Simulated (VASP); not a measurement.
# NdS (Pm-3m) in VASP: a series of runs

NdS is run at these levels: LDA+U; tasks: single point.

Program: VASP 6.6.1. These are calculated values, not measurements. Logs are shortened: lines on timing, memory, paths and dates and some standing lists are left out, and cuts for length are marked.

### Step 1. The cell of the first run

Symmetry: Pm-3m, No. 221, cubic system. Conventional cell: a = 3.395 Å, b = 3.395 Å, c = 3.395 Å, α = 90.00°, β = 90.00°, γ = 90.00°. Within 3.9 Å of Nd (site symmetry m-3m) lie 8 S at 2.94 Å and 6 Nd at 3.40 Å. S (site symmetry m-3m) has 8 Nd at 2.94 Å and 6 S at 3.40 Å within 3.9 Å.

### Step 2. Single point, LDA+U, collinear spin, zero start

The input, INCAR:

```
SYSTEM = NdS
  PREC = Accurate
  ENCUT = 600
  EDIFF = 1E-6
  ISMEAR = 0
  SIGMA = 0.05
  LREAL = .FALSE.
  LASPH = .TRUE.
  NELM = 200
  ALGO = Normal
  ISIF = 2
  LWAVE = .FALSE.
  LCHARG = .FALSE.
  ISPIN = 2
  MAGMOM = 0 0
  LORBIT = 11
  NUPDOWN = 0.0
  LMAXMIX = 6
  LDAU = .TRUE.
  LDAUTYPE = 2
  LDAUL = 3 -1
  LDAUU = 3 0
  LDAUJ = 0 0
  LDAUPRINT = 1
  GGA = CA
  NBANDS = 21
  GGA_COMPAT = .FALSE.
```

The input, KPOINTS:

```
Automatic mesh
0
G
  6 6 6
  0 0 0
```

The input, POSCAR:

```
NdS
1.0
    3.3950121400      0.0000000000      0.0000000000
    0.0000000000      3.3950121400      0.0000000000
    0.0000000000      0.0000000000      3.3950121400
Nd S
1 1
Direct
    0.0000000000      0.0000000000      0.0000000000
    0.5000000000      0.5000000000      0.5000000000
```

Potentials or basis: VASP PAW PBE potentials, release 64 (Nd, S).

On the command line:

```
cat potpaw_PBE.64/Nd/POTCAR potpaw_PBE.64/S/POTCAR > POTCAR
mpirun -np 1 vasp_std > vasp.out
```

OUTCAR:

```text
SYSTEM = NdS
   PREC = Accurate
   ENCUT = 600
   EDIFF = 1E-6
   ISMEAR = 0
   LREAL = .FALSE.
   LASPH = .TRUE.
   NELM = 200
   ISIF = 2
   ISPIN = 2
   LORBIT = 11
   NUPDOWN = 0.0
   GGA = CA

 ion  position               nearest neighbor table
   1  0.000  0.000  0.000-   2 2.94   2 2.94   2 2.94   2 2.94   2 2.94   2 2.94   2 2.94   2 2.94

   2  0.500  0.500  0.500-   1 2.94   1 2.94   1 2.94   1 2.94   1 2.94   1 2.94   1 2.94   1 2.94

  LATTYP: Found a simple cubic cell.
 ALAT       =     3.3950121400

  Lattice vectors:

 A1 = (   3.3950121400,   0.0000000000,   0.0000000000)
 A2 = (   0.0000000000,   3.3950121400,   0.0000000000)
 A3 = (   0.0000000000,   0.0000000000,   3.3950121400)

Analysis of symmetry for initial positions (statically):
=====================================================================
 Subroutine PRICEL returns:
 Original cell was already a primitive cell.

 Routine SETGRP: Setting up the symmetry group for a
 simple cubic supercell.

 Subroutine GETGRP returns: Found 48 space group operations
 (whereof 48 operations were pure point group operations)
 out of a pool of 48 trial point group operations.

The static configuration has the point symmetry O_h .

Analysis of symmetry for dynamics (positions and initial velocities):
=====================================================================
 Subroutine PRICEL returns:
 Original cell was already a primitive cell.

 Routine SETGRP: Setting up the symmetry group for a
 simple cubic supercell.

 Subroutine GETGRP returns: Found 48 space group operations
 (whereof 48 operations were pure point group operations)
 out of a pool of 48 trial point group operations.

The dynamic configuration has the point symmetry O_h .

Analysis of structural, dynamic, and magnetic symmetry:
=====================================================================
 Subroutine PRICEL returns:
 Original cell was already a primitive cell.

 Routine SETGRP: Setting up the symmetry group for a
 simple cubic supercell.

 Subroutine GETGRP returns: Found 48 space group operations
 (whereof 48 operations were pure point group operations)
 out of a pool of 48 trial point group operations.

The overall configuration has the point symmetry O_h .

 Subroutine INISYM returns: Found 48 space group operations
 (whereof 48 operations are pure point group operations),
 and found     1 'primitive' translations

----------------------------------------------------------------------------------------

                                     Primitive cell

  volume of cell :      39.1313

  direct lattice vectors                    reciprocal lattice vectors
     3.395012140  0.000000000  0.000000000     0.294549757  0.000000000  0.000000000
     0.000000000  3.395012140  0.000000000     0.000000000  0.294549757  0.000000000
     0.000000000  0.000000000  3.395012140     0.000000000  0.000000000  0.294549757

  length of vectors
     3.395012140  3.395012140  3.395012140     0.294549757  0.294549757  0.294549757

  position of ions in fractional coordinates (direct lattice)
     0.000000000  0.000000000  0.000000000
     0.500000000  0.500000000  0.500000000

  ion indices of the primitive-cell ions
   primitive index   ion index
                 1           1
                 2           2

----------------------------------------------------------------------------------------

 KPOINTS: Automatic mesh

Automatic generation of k-mesh.
 Grid dimensions read from file:
 generate k-points for:    6    6    6

 Generating k-lattice:

[... 67 lines left out ...]
   NELECT =      20.0000    total number of electrons
   NUPDOWN=       0.0000    fix difference up-down
   EMIN   =  10.00;   EMAX   =-10.00  energy-range for DOS
   EFERMI =   0.00;   METHOD = LEGACY
   ISMEAR =     0;   SIGMA  =   0.05  broadening in eV -4-tet -1-fermi 0-gaus
   EFERMI_NEDOS =   21; number of points for ismear=-14 and -15
   IALGO  =     38    algorithm
   IMIX   =      4    mixing-type and parameters
     AMIX     =   0.40;   BMIX     =  1.00
     AMIX_MAG =   1.60;   BMIX_MAG =  1.00
  volume/ion in A,a.u.               =      19.57       132.04
  Fermi-wavevector in a.u.,A,eV,Ry     =   1.308911  2.473483 23.310159  1.713248
  Thomas-Fermi vector in A             =   2.439546
   LORBIT       =     11    0 simple, 1 ext, 2 COOP (PROOUT), +10 PAW based schemes
 LDA+U is selected, type is set to LDAUTYPE =  2
   angular momentum for each species LDAUL =     3   -1
   U (eV)           for each species LDAUU =   3.0  0.0
   J (eV)           for each species LDAUJ =   0.0  0.0
   GGA     = CA    functional components
   LHFCALC =     F    Hartree Fock is set to
   AEXX    =    0.0000 exact exchange contribution
   IVDW    =     0    specifies the selected vdW correction
   LEPSILON=     F    determine dielectric tensor
   LRPA    =     F    only Hartree local field effects (RPA)
 spin polarized calculation
 Gauss-broadening in eV      SIGMA  =   0.05
  energy-cutoff  :      600.00
  volume of cell :       39.13
 maximum number of plane-waves:      1328
 NGX is ok and might be reduce to    28
   NGX = 13   NGY = 13   NGZ = 13

 number of electron      19.9999999 magnetization      -0.0000000

atom =   1  type =  1  l = 3

 onsite density matrix

spin component  1

  0.3236  0.0000  0.2450  0.0000 -0.0000 -0.0000  0.0000
  0.0000  0.0303 -0.0000  0.0000  0.0000  0.0000  0.0000
  0.2450 -0.0000  0.1971 -0.0000  0.0000  0.0000  0.0000
  0.0000  0.0000 -0.0000  0.5134  0.0000 -0.0000 -0.0000
 -0.0000  0.0000  0.0000  0.0000  0.1971 -0.0000 -0.2450
 -0.0000  0.0000  0.0000 -0.0000 -0.0000  0.0073  0.0000
  0.0000  0.0000  0.0000 -0.0000 -0.2450  0.0000  0.3236

spin component  2

  0.3240  0.0000  0.2453  0.0000 -0.0000 -0.0000  0.0000
  0.0000  0.0303 -0.0000  0.0000  0.0000 -0.0000  0.0000
  0.2453 -0.0000  0.1973 -0.0000  0.0000  0.0000  0.0000
  0.0000  0.0000 -0.0000  0.5140  0.0000 -0.0000 -0.0000
 -0.0000  0.0000  0.0000  0.0000  0.1973 -0.0000 -0.2453
 -0.0000 -0.0000  0.0000 -0.0000 -0.0000  0.0073  0.0000
  0.0000  0.0000  0.0000 -0.0000 -0.2453  0.0000  0.3240

 occupancies and eigenvectors

  o =  0.0073  v =  0.0000  0.0000  0.0000  0.0000  0.0000  0.0000  0.0000  0.0027  0.0000 -0.0035  0.0000 -0.5351 -0.7361 -0.4145      0.0000  0.0000  0.0000  0.0000  0.0000  0.0000  0.0000  0.0000  0.0000  0.0000  0.0000  0.0000  0.0000  0.0000
  o =  0.0073  v =  0.0000  0.0000  0.0000  0.0000  0.0000  0.0000  0.0000 -0.6124  0.0000  0.7906  0.0000 -0.0023 -0.0034 -0.0018      0.0000  0.0000  0.0000  0.0000  0.0000  0.0000  0.0000  0.0000  0.0000  0.0000  0.0000  0.0000  0.0000  0.0000
  o =  0.0073  v =  0.0000  0.0000  0.0000  0.0000  0.0000  0.0000  0.0000  0.0001  0.0000 -0.0001 -0.0000  0.5819 -0.6769  0.4508      0.0000  0.0000  0.0000  0.0000  0.0000  0.0000  0.0000  0.0000  0.0000  0.0000  0.0000  0.0000  0.0000  0.0000
  o =  0.0073  v = -0.0011  0.0000  0.0015  0.0000 -0.6337 -0.5980 -0.4908  0.0000  0.0000  0.0000  0.0000  0.0000  0.0000  0.0000      0.0000  0.0000  0.0000  0.0000  0.0000  0.0000  0.0000  0.0000  0.0000  0.0000  0.0000  0.0000  0.0000  0.0000
  o =  0.0073  v = -0.6123  0.0000  0.7905 -0.0000 -0.0039  0.0097 -0.0030  0.0000  0.0000  0.0000  0.0000  0.0000  0.0000  0.0000      0.0000  0.0000  0.0000  0.0000  0.0000  0.0000  0.0000  0.0000  0.0000  0.0000  0.0000  0.0000  0.0000  0.0000
  o =  0.0073  v = -0.0066  0.0000  0.0085  0.0000  0.4727 -0.8015  0.3662  0.0000  0.0000  0.0000  0.0000  0.0000  0.0000  0.0000      0.0000  0.0000  0.0000  0.0000  0.0000  0.0000  0.0000  0.0000  0.0000  0.0000  0.0000  0.0000  0.0000  0.0000
  o =  0.0303  v =  0.0000  0.0000  0.0000  0.0000  0.0000  0.0000  0.0000  0.0000  1.0000 -0.0000  0.0000  0.0000  0.0000  0.0000      0.0000  0.0000  0.0000  0.0000  0.0000  0.0000  0.0000  0.0000  0.0000  0.0000  0.0000  0.0000  0.0000  0.0000
  o =  0.0303  v =  0.0000  1.0000 -0.0000 -0.0000  0.0000  0.0000  0.0000  0.0000  0.0000  0.0000  0.0000  0.0000  0.0000  0.0000      0.0000  0.0000  0.0000  0.0000  0.0000  0.0000  0.0000  0.0000  0.0000  0.0000  0.0000  0.0000  0.0000  0.0000
  o =  0.5134  v =  0.0000 -0.0000  0.0000 -0.9911  0.0815 -0.0000 -0.1052  0.0000  0.0000  0.0000  0.0000  0.0000  0.0000  0.0000      0.0000  0.0000  0.0000  0.0000  0.0000  0.0000  0.0000  0.0000  0.0000  0.0000  0.0000  0.0000  0.0000  0.0000
  o =  0.5134  v =  0.7906 -0.0000  0.6124  0.0000 -0.0000  0.0000  0.0000  0.0000  0.0000  0.0000  0.0000  0.0000  0.0000  0.0000      0.0000  0.0000  0.0000  0.0000  0.0000  0.0000  0.0000  0.0000  0.0000  0.0000  0.0000  0.0000  0.0000  0.0000
  o =  0.5134  v = -0.0000 -0.0000  0.0000  0.1331  0.6069  0.0000 -0.7835  0.0000  0.0000  0.0000  0.0000  0.0000  0.0000  0.0000      0.0000  0.0000  0.0000  0.0000  0.0000  0.0000  0.0000  0.0000  0.0000  0.0000  0.0000  0.0000  0.0000  0.0000
  o =  0.5140  v =  0.0000  0.0000  0.0000  0.0000  0.0000  0.0000  0.0000 -0.0000  0.0000 -0.0000 -0.9980  0.0387 -0.0000 -0.0500      0.0000  0.0000  0.0000  0.0000  0.0000  0.0000  0.0000  0.0000  0.0000  0.0000  0.0000  0.0000  0.0000  0.0000
  o =  0.5140  v =  0.0000  0.0000  0.0000  0.0000  0.0000  0.0000  0.0000  0.7906 -0.0000  0.6124  0.0000 -0.0000  0.0000  0.0000      0.0000  0.0000  0.0000  0.0000  0.0000  0.0000  0.0000  0.0000  0.0000  0.0000  0.0000  0.0000  0.0000  0.0000
  o =  0.5140  v =  0.0000  0.0000  0.0000  0.0000  0.0000  0.0000  0.0000 -0.0000  0.0000  0.0000  0.0632  0.6111  0.0000 -0.7890      0.0000  0.0000  0.0000  0.0000  0.0000  0.0000  0.0000  0.0000  0.0000  0.0000  0.0000  0.0000  0.0000  0.0000

 number of electron      19.9999996 magnetization       0.0000000

 Free energy of the ion-electron system (eV)
  ---------------------------------------------------
  ext. energy  EPLUGINS =         0.00000000
  ---------------------------------------------------
  free energy    TOTEN  =       -11.13669923 eV

  energy without entropy =      -11.10962543  energy(sigma->0) =      -11.12316233

 E-fermi :   7.9817     XC(G=0): -11.7176

 val. band max:        7.9840042281   @ k =   0.3333   0.3333   0.1667
 cond. band min:       7.9858162261   @ k =   0.5000   0.3333   0.3333
 fundamental gap:      0.0018119980
 Fermi energy:         7.9844445869

 spin component 1

 k-point     1 :       0.0000    0.0000    0.0000
  band No.  band energies     occupation
      1     -29.1208      1.00000
      2     -10.0078      1.00000
      3     -10.0078      1.00000
      4     -10.0078      1.00000
      5      -6.3409      1.00000
      6       5.6313      1.00000
[... 469 lines left out ...]
     20      15.1811      0.00000
     21      15.1811      0.00000
 Fermi energy:         7.9817232968

 spin component 2

 k-point     1 :       0.0000    0.0000    0.0000
  band No.  band energies     occupation
      1     -29.1212      1.00000
      2     -10.0079      1.00000
      3     -10.0079      1.00000
      4     -10.0079      1.00000
      5      -6.3407      1.00000
      6       5.6312      1.00000
[... 469 lines left out ...]
     20      15.1813      0.00000
     21      15.1814      0.00000

------------------------ aborting loop because EDIFF is reached ----------------------------------------

  FORCE on cell =-STRESS in cart. coord.  units (eV):
  Direction    XX          YY          ZZ          XY          YZ          ZX
  --------------------------------------------------------------------------------------
  -------------------------------------------------------------------------------------
  Total       -0.5334278     -0.5334278     -0.5334278     -0.0000000     -0.0000000     -0.0000000
  in kB      -21.8404835    -21.8404835    -21.8404835     -0.0000000     -0.0000000     -0.0000000
  external PRESSURE =     -21.8404835 kB  Pullay stress =       0.0000000 kB

 VOLUME and BASIS-vectors are now :
 -----------------------------------------------------------------------------
  energy-cutoff  :      600.00
  volume of cell :       39.13
      direct lattice vectors                 reciprocal lattice vectors
     3.395012140  0.000000000  0.000000000     0.294549757  0.000000000  0.000000000
     0.000000000  3.395012140  0.000000000     0.000000000  0.294549757  0.000000000
     0.000000000  0.000000000  3.395012140     0.000000000  0.000000000  0.294549757

 POSITION                                       TOTAL-FORCE (eV/Angst)
 -----------------------------------------------------------------------------------
      0.00000      0.00000      0.00000         0.000000      0.000000      0.000000
      1.69751      1.69751      1.69751         0.000000      0.000000      0.000000
 -----------------------------------------------------------------------------------
    total drift:                               -0.000000      0.000000      0.000000

  FREE ENERGIE OF THE ION-ELECTRON SYSTEM (eV)
  ---------------------------------------------------
  free  energy   TOTEN  =       -11.1366992331 eV

  energy  without entropy=      -11.1096254303  energy(sigma->0) =      -11.12316233

 total charge

# of ion       s       p       d       f       tot
--------------------------------------------------
    1        1.966   5.312   0.639   3.181  11.098
    2        1.312   2.415   0.000   0.000   3.727
--------------------------------------------------
tot          3.279   7.727   0.639   3.181  14.826

 magnetization (x)

# of ion       s       p       d       f       tot
--------------------------------------------------
    1        0.000   0.000   0.001  -0.002  -0.001
    2       -0.000   0.000   0.000   0.000   0.000
--------------------------------------------------
tot          0.000   0.000   0.001  -0.002  -0.001
```

Run time: 26 s. Hardware: 1 thread of Intel Xeon 8481C, shared host; peak memory 0.18 GiB.

What came out:

* Free energy: -11.1367 eV
* Pressure: -2.2 GPa
* Net moment: 0.00 μB per cell
* Valence electrons inside the program's atomic spheres: Nd 11.10; S 3.73

Eigenvalues of the final occupation matrices:
```tsv
site	spin	trace	eigenvalues
site 1 f	1	1.59	0.01 0.01 0.01 0.03 0.51 0.51 0.51
site 1 f	2	1.59	0.01 0.01 0.01 0.03 0.51 0.51 0.51
```

Caveat: the magnetic or orbital state may not be the lowest; the PAW data sets were made with another functional, which shifts forces and pressure a little; spin-orbit coupling is left out, which moves the levels of the heavy elements; the total moment is fixed, so each spin has its own Fermi level.

(Continued in part 2 of 2.)
